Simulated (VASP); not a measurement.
Level of theory: PBEsol GGA, VASP's PBE PAW potentials (set 64) (plane waves; VASP).

A VASP calculation is set up with these files.

**INCAR**
```
ALGO=Normal
EDIFF=1E-7
EDIFFG=-0.01
ENCUT=480
GGA=PS
IBRION=2
ISIF=3
ISMEAR=0
LASPH=T
LCHARG=F
LMAXMIX=4
LREAL=F
LWAVE=F
NELM=100
NSW=40
PREC=Accurate
PSTRESS=150
SIGMA=0.05
SYSTEM=CuI
```

File POSCAR:
```
CuI
1
    0.0000000000     2.7913934753     2.7913934753
    2.7913934753    -0.0000000000     2.7913934753
    2.7913934753     2.7913934753     0.0000000000
Cu I
1 1
Direct
  0.0000000000   0.0000000000   0.0000000000
  0.2500000000   0.2500000000   0.2500000000
```

File KPOINTS:
```
Automatic mesh
0
Gamma
8 8 8
0 0 0
```

POTCAR, in this order: Cu I (PBE.64 set). Program: vasp_std.

What VASP printed:

### OSZICAR
```
       N       E                     dE             d eps       ncg     rms          rms(c)
DAV:   1     0.103937378599E+03    0.10394E+03   -0.79161E+03   754   0.149E+03
DAV:   2     0.604960055047E+00   -0.10333E+03   -0.97987E+02   774   0.271E+02
DAV:   3    -0.627578955481E+01   -0.68807E+01   -0.67984E+01  1015   0.815E+01
DAV:   4    -0.648571485442E+01   -0.20993E+00   -0.20985E+00   941   0.125E+01
DAV:   5    -0.649163833018E+01   -0.59235E-02   -0.59234E-02  1072   0.211E+00    0.811E+00
DAV:   6    -0.634350758318E+01    0.14813E+00   -0.78793E+00   779   0.899E+01    0.534E+00
DAV:   7    -0.597850137020E+01    0.36501E+00   -0.17608E+00   894   0.534E+01    0.253E+00
DAV:   8    -0.597926367680E+01   -0.76231E-03   -0.12099E-01  1130   0.754E+00    0.800E-01
DAV:   9    -0.597038334408E+01    0.88803E-02   -0.38716E-02   880   0.680E+00    0.248E-01
DAV:  10    -0.597060527336E+01   -0.22193E-03   -0.17440E-03   928   0.467E-01    0.188E-01
DAV:  11    -0.597053327305E+01    0.72000E-04   -0.59059E-04  1023   0.882E-01    0.531E-02
DAV:  12    -0.597054169431E+01   -0.84213E-05   -0.94079E-05   849   0.848E-02    0.377E-02
DAV:  13    -0.597054244391E+01   -0.74960E-06   -0.28894E-06  1020   0.158E-02    0.250E-02
DAV:  14    -0.597054425451E+01   -0.18106E-05   -0.25533E-06  1081   0.511E-02    0.158E-02
DAV:  15    -0.597054248047E+01    0.17740E-05   -0.42301E-06   915   0.788E-02    0.484E-03
DAV:  16    -0.597054227323E+01    0.20723E-06   -0.69555E-07  1076   0.179E-02    0.149E-03
DAV:  17    -0.597054227765E+01   -0.44211E-08   -0.34920E-08   402   0.199E-03
   1 F= -.18979227E+01 E0= -.18979227E+01  d E =-.189792E+01
       N       E                     dE             d eps       ncg     rms          rms(c)
DAV:   1    -0.596425963529E+01    0.62826E-02   -0.13287E-02   774   0.315E+00    0.230E-01
DAV:   2    -0.596378995249E+01    0.46968E-03   -0.82883E-03   819   0.328E+00    0.102E-01
DAV:   3    -0.596345233848E+01    0.33761E-03   -0.17218E-03   814   0.158E+00    0.399E-02
DAV:   4    -0.596342399551E+01    0.28343E-04   -0.91820E-05   849   0.904E-02    0.132E-02
DAV:   5    -0.596342251662E+01    0.14789E-05   -0.42127E-06  1062   0.636E-02    0.105E-02
DAV:   6    -0.596342198454E+01    0.53208E-06   -0.91868E-07  1141   0.120E-02    0.360E-03
DAV:   7    -0.596342189347E+01    0.91075E-07   -0.17841E-07   542   0.189E-02
   2 F= -.18979257E+01 E0= -.18979257E+01  d E =-.305422E-05
       N       E                     dE             d eps       ncg     rms          rms(c)
DAV:   1    -0.596674569298E+01   -0.33237E-02   -0.25973E-03   784   0.140E+00    0.101E-01
DAV:   2    -0.596665148325E+01    0.94210E-04   -0.16015E-03   819   0.145E+00    0.444E-02
DAV:   3    -0.596658708163E+01    0.64402E-04   -0.33192E-04   809   0.691E-01    0.177E-02
DAV:   4    -0.596658116299E+01    0.59186E-05   -0.17782E-05   869   0.439E-02    0.570E-03
DAV:   5    -0.596658082255E+01    0.34044E-06   -0.73896E-07  1044   0.256E-02    0.462E-03
DAV:   6    -0.596658065433E+01    0.16822E-06   -0.93068E-08   417   0.568E-03    0.142E-03
DAV:   7    -0.596658063284E+01    0.21494E-07   -0.68526E-08   407   0.686E-03
   3 F= -.18979365E+01 E0= -.18979365E+01  d E =-.138418E-04
```

File OUTCAR:
```
------------------------ aborting loop because EDIFF is reached ----------------------------------------
  FORCE on cell =-STRESS in cart. coord.  units (eV):
  Direction    XX          YY          ZZ          XY          YZ          ZX
  --------------------------------------------------------------------------------------
  Total        4.0708413      4.0708413      4.0708413      0.0000000      0.0000000      0.0000000
  in kB      150.0810036    150.0810036    150.0810036      0.0000000      0.0000000      0.0000000
  external PRESSURE =       0.0810036 kB  Pullay stress =     150.0000000 kB
  volume of cell :       43.46
      direct lattice vectors                 reciprocal lattice vectors
     0.000000000  2.790484907  2.790484907    -0.179180328  0.179180328  0.179180328
     2.790484907  0.000000000  2.790484907     0.179180328 -0.179180328  0.179180328
     2.790484907  2.790484907  0.000000000     0.179180328  0.179180328 -0.179180328
  FREE ENERGIE OF THE ION-ELECTRON SYSTEM (eV)
  ---------------------------------------------------
  free  energy   TOTEN  =        -5.9665806328 eV

  energy  without entropy=       -5.9665806328  energy(sigma->0) =       -5.96658063
  enthalpy is  TOTEN    =        -1.8979364971 eV   P V=        4.0686441357

 reached required accuracy - stopping structural energy minimisation
```
(Selected blocks of OUTCAR.)

### CONTCAR
```
CuI
   1.00000000000000
     0.0000000000000000    2.7904849069329929    2.7904849069329929
     2.7904849069329929    0.0000000000000000    2.7904849069329929
     2.7904849069329929    2.7904849069329929    0.0000000000000000
  Cu              I
     1     1
Direct
     0.0000000000000000    0.0000000000000000    0.0000000000000000
     0.2500000000000000    0.2500000000000000    0.2500000000000000
```

The compound is CuI in the zinc blende structure. This run relaxes it under an external pressure of 15 GPa. Real CuI has changed to denser phases at such a pressure, so the compressed zinc blende cell is hypothetical. Symmetry was kept, so distortions that lower it aren't found.
